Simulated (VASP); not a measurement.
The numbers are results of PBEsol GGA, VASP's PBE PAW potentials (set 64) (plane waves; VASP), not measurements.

VASP input:

### POSCAR
```
SiO2
1
    4.9402458199     0.0000000000     0.0000000000
   -2.4701229099     4.2783785040     0.0000000000
    0.0000000000     0.0000000000     5.4568818751
Si O
3 6
Direct
  0.5310958357   0.5310958357   0.0000000000
  0.4689041643   0.0000000000   0.3333330000
  0.0000000000   0.4689041643   0.6666670000
  0.2691669450   0.4127004862   0.7845824824
  0.5872995138   0.8564664588   0.1179154824
  0.1435335412   0.7308330550   0.4512494824
  0.4127004862   0.2691669450   0.2154175176
  0.8564664588   0.5872995138   0.8820845176
  0.7308330550   0.1435335412   0.5487505176
```

INCAR:
```
ISMEAR = 0   # Gaussian
SIGMA = 0.01   # width (eV)
NEDOS = 1001
LREAL = .FALSE.   # projection in real space or not
NBANDS = 87
LWAVE = .FALSE.
ALGO = Normal   # blocked Davidson
LASPH = .TRUE.   # aspherical one-centre terms
SYSTEM = SiO2
GGA = PS
CSHIFT = 0.1
PREC = Accurate
LCHARG = .FALSE.
EDIFF = 1E-7   # SCF stop (eV)
NELM = 100   # most electronic steps
ENCUT = 520
LOPTICS = .TRUE.
```

File KPOINTS:
```
kpoints
0
gamma
  7 7 5
```

POTCAR, in this order: Si O (PBE.64 set). Program: vasp_std.

The run wrote:

**OSZICAR**
```
       N       E                     dE             d eps       ncg     rms          rms(c)
DAV:   1     0.207939891157E+03    0.20794E+03   -0.20784E+04  5592   0.510E+02
DAV:   2    -0.723831125948E+02   -0.28032E+03   -0.26817E+03  6667   0.165E+02
DAV:   3    -0.825398012217E+02   -0.10157E+02   -0.10043E+02  6712   0.262E+01
DAV:   4    -0.826037578120E+02   -0.63957E-01   -0.63947E-01  6656   0.218E+00
DAV:   5    -0.826042107342E+02   -0.45292E-03   -0.45292E-03  6483   0.171E-01    0.244E+01
DAV:   6    -0.740793560815E+02    0.85249E+01   -0.77367E+00  6144   0.115E+01    0.124E+01
DAV:   7    -0.740375326542E+02    0.41823E-01   -0.78511E-01  6672   0.224E+00    0.435E+00
DAV:   8    -0.740035981288E+02    0.33935E-01   -0.33182E-02  6344   0.677E-01    0.161E+00
DAV:   9    -0.740062682392E+02   -0.26701E-02   -0.14721E-02  6274   0.399E-01    0.308E-01
DAV:  10    -0.740080132977E+02   -0.17451E-02   -0.10964E-03  6400   0.842E-02    0.564E-02
DAV:  11    -0.740081181155E+02   -0.10482E-03   -0.74609E-05  6578   0.342E-02    0.271E-02
DAV:  12    -0.740081233389E+02   -0.52234E-05   -0.89988E-06  6528   0.812E-03    0.102E-02
DAV:  13    -0.740081250868E+02   -0.17479E-05   -0.22880E-06  6250   0.455E-03    0.314E-03
DAV:  14    -0.740081252533E+02   -0.16651E-06   -0.99474E-08  6192   0.933E-04    0.362E-04
DAV:  15    -0.740081252628E+02   -0.94687E-08   -0.15264E-08  5498   0.366E-04
   1 F= -.74008125E+02 E0= -.74008125E+02  d E =-.130351E-23
 imaginary and real dielectric function
```

File OUTCAR:
```
------------------------ aborting loop because EDIFF is reached ----------------------------------------
  FORCE on cell =-STRESS in cart. coord.  units (eV):
  Direction    XX          YY          ZZ          XY          YZ          ZX
  --------------------------------------------------------------------------------------
  Total        0.0394993      0.0394993     -0.1561964      0.0000000      0.0000000      0.0000000
  in kB        0.5486910      0.5486910     -2.1697480      0.0000000      0.0000000      0.0000000
  external PRESSURE =      -0.3574553 kB  Pullay stress =       0.0000000 kB
  volume of cell :      115.34
      direct lattice vectors                 reciprocal lattice vectors
     4.940245820  0.000000000  0.000000000     0.202419077  0.116866705  0.000000000
    -2.470122910  4.278378504  0.000000000     0.000000000  0.233733411  0.000000000
     0.000000000  0.000000000  5.456881875     0.000000000  0.000000000  0.183254837
 POSITION                                       TOTAL-FORCE (eV/Angst)
 -----------------------------------------------------------------------------------
      1.31187      2.27223      0.00000        -0.005504     -0.009533      0.000000
      2.31650      0.00000      1.81896         0.011008     -0.000000      0.000000
     -1.15825      2.00615      3.63792        -0.005504      0.009533      0.000000
      0.31033      1.76569      4.28137        -0.017314     -0.003570     -0.003528
      0.78583      3.66429      0.64345         0.011749     -0.013210     -0.003528
     -1.09616      3.12678      2.46242         0.005566      0.016780     -0.003528
      1.37397      1.15160      1.17551         0.005566     -0.016780      0.003528
      2.78045      2.51269      4.81343        -0.017314      0.003570      0.003528
      3.25595      0.61409      2.99447         0.011749      0.013210      0.003528
 -----------------------------------------------------------------------------------
    total drift:                                0.002755     -0.001226      0.000000
  FREE ENERGIE OF THE ION-ELECTRON SYSTEM (eV)
  ---------------------------------------------------
  free  energy   TOTEN  =       -74.0081252628 eV

  energy  without entropy=      -74.0081252628  energy(sigma->0) =      -74.00812526

 plasma frequency squared (from intraband transitions) (eV^2)
  --------------------------------------------------------------------------------------
       0.000       0.000       0.000
       0.000       0.000      -0.000
      -0.000       0.000       0.000

 plasma frequency squared (from interband transitions, int dw w eps(2)(w)) (eV^2)
  --------------------------------------------------------------------------------------
     373.539       0.000       0.000      -0.000      -0.000       0.000
       0.000       0.000     373.539       0.000       0.000      -0.000
      -0.000      -0.000       0.000       0.000     374.326       0.000
```
(Selected blocks of OUTCAR.)

The structure comes from a computed database's SiO2 entry (P3_121); how it stands against other phases isn't given here. It was relaxed first.
